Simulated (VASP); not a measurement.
Consider the following.

```xyz
2
Lattice="0.0000 3.0397 3.0397 3.0397 0.0000 3.0397 3.0397 3.0397 0.0000" Properties=species:S:1:pos:R:3 pbc="T T T"
Cd     0.0000     0.0000     0.0000
Se     1.5198     1.5198     1.5198
```

Level of theory: PBEsol GGA, VASP's PBE PAW potentials (set 64) (plane waves; VASP). Settings: 480 eV cut-off, 8×8×8 Γ-centred mesh, Gaussian smearing of 0.050 eV, potentials Cd Se.

Each relaxation starts from this cell; other phases were not tried.

Task: The cell is relaxed at 5 GPa. What happens?

Result: The volume per atom goes from 28.09 to 26.14 Å³ (-6.9 %), and the cell becomes a = 5.936 Å, b = 5.936 Å, c = 5.936 Å, α = 90.00°, β = 90.00°, γ = 90.00°, space group F-43m. The gap on the mesh goes from 0.49 to 0.63 eV.

Task: The cell is relaxed at 20 GPa. What happens?

Result: The volume per atom goes from 28.09 to 22.57 Å³ (-19.6 %), and the cell becomes a = b = c = 5.652 Å, α = β = γ = 90.00°, space group F-43m. The gap on the mesh goes from 0.49 to 0.90 eV.

Failed runs are left out, and for metals the shear rows, which the mesh's noise covers.

The compound is CdSe in the zinc blende structure, whereas wurtzite is the usual form.
